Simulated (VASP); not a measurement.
VASP runs on FeBiO3 (space group R3c) share one base input (PBE GGA + U (Dudarev), plane waves, VASP's PBE PAW potentials (set 64)) and change the settings named in each case.

File KPOINTS:
```
Automatic mesh
0
Gamma
3 3 3
0 0 0
```

### INCAR
```
SYSTEM = FeBiO3
PREC = Accurate; ENCUT = 400; LREAL = F
LASPH = T
EDIFF = 1E-6; NELM = 100; ALGO = Normal
LMAXMIX = 4
ISMEAR = 0; SIGMA = 0.05
GGA = PE
ISPIN = 2
LDAUL = 2 -1 -1
LDAUU = 5.3 0 0
LDAUJ = 0 0 0
LDAU = T; LDAUTYPE = 2
ISIF = 2
LWAVE = F; LCHARG = F; LORBIT = 11
```

File POSCAR:
```
FeBiO3
1
    2.8591620000     1.6507370000     4.7437530000
   -2.8591620000     1.6507370000     4.7437530000
    0.0000000000    -3.3014760000     4.7437530000
Fe Bi O
2 2 6
Direct
  0.2233400000   0.2233400000   0.2233400000
  0.7233400000   0.7233400000   0.7233400000
  0.4989330000   0.4989330000   0.4989330000
  0.9989330000   0.9989330000   0.9989330000
  0.0361500000   0.8848300000   0.4336800000
  0.4336800000   0.0361500000   0.8848300000
  0.8848300000   0.4336800000   0.0361500000
  0.9336800000   0.3848300000   0.5361500000
  0.3848300000   0.5361500000   0.9336800000
  0.5361500000   0.9336800000   0.3848300000
```

POTCAR, in this order: Fe Bi_d O (PBE.64 set). Program: vasp_std. The INCAR's line for the spin-polarised start is left out here.

| change | E(σ→0) (eV/atom) | pressure (GPa) |
|---|---|---|
| base run | -6.1821 | -10.66 |
| EDIFF = 1E-09, ENCUT = 560, KPOINTS 5×5×5 Γ-centred mesh | -6.1725 | -6.06 |
| ENCUT = 320, GGA removed, KPOINTS 2×2×2 Γ-centred mesh, POTCAR Fe Bi_d O (LDA.64 set) | -6.8867 | -39.31 |
| ENCUT = 280, KPOINTS 4×4×4 Γ-centred mesh | -6.2461 | -52.63 |
| EDIFF = 1E-03, ENCUT = 200, GGA removed, KPOINTS 4×4×4 Γ-centred mesh, POTCAR Fe Bi_d O (LDA.64 set) | -6.8830 | -184.08 |
 Energies of different potentials or functionals have different zeros.  The run has a spin-polarised start. The base run ended ferromagnetic (10 μB per cell), whereas real BiFeO3 is a G-type antiferromagnet. Other spin orders were not tried in this run. Unless said otherwise, spin-orbit coupling is left out, though it shifts the bands of the heavy elements here. At 400 eV the pressure can carry a Pulay error. At 200 to 320 eV this error is large, so the large negative pressures there are in good part artefacts of the low cutoff; in the two LDA rows the functional also lowers the pressure, as LDA favours a smaller cell than PBE.

Left out are runs that ran out of time, are held back, or changed the cell or the kind of run, fixed moments of cells without a moment, rows past the twelfth, gaps on odd meshes, pressures of charged cells and columns that move by less than the noise.

The structure comes from a computed database's FeBiO3 entry; how it stands against other phases isn't given here. The cell was not relaxed at this level, its lattice was scaled by up to 2.5 %.
